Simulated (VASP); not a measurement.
Ni$_{3}$Fe (L1_2): the formation energy from VASP (plane waves, PAW) at several levels of theory. The references are the elements' solids at the same level; no temperature or zero-point terms are added.

| level | formation energy (eV/atom) |
|---|---|
| LDA | -0.057 |
| PBE | -0.082 |
| PBEsol | -0.079 |
| r2SCAN | -0.126 |

The cell of the LDA run:

```
CELL_PARAMETERS angstrom
      3.44498     0.00000     0.00000
      0.00000     3.44498     0.00000
      0.00000     0.00000     3.44498
ATOMIC_POSITIONS crystal
  Fe 0.00000 0.00000 0.00000
  Ni 0.00000 0.50000 0.50000
  Ni 0.50000 0.00000 0.50000
  Ni 0.50000 0.50000 0.00000
```
Starting moments (μB, in the order of the record's atoms Fe Ni Ni Ni): 2.7 0.6 0.6 0.6.

Only levels that ran to the end are used. Left out are those held back, those with too coarse a band path, GW runs whose mesh misses a band edge, hybrids' fits of cells that aren't cubic and levels without matching references; a question may draw on a part of the rest.
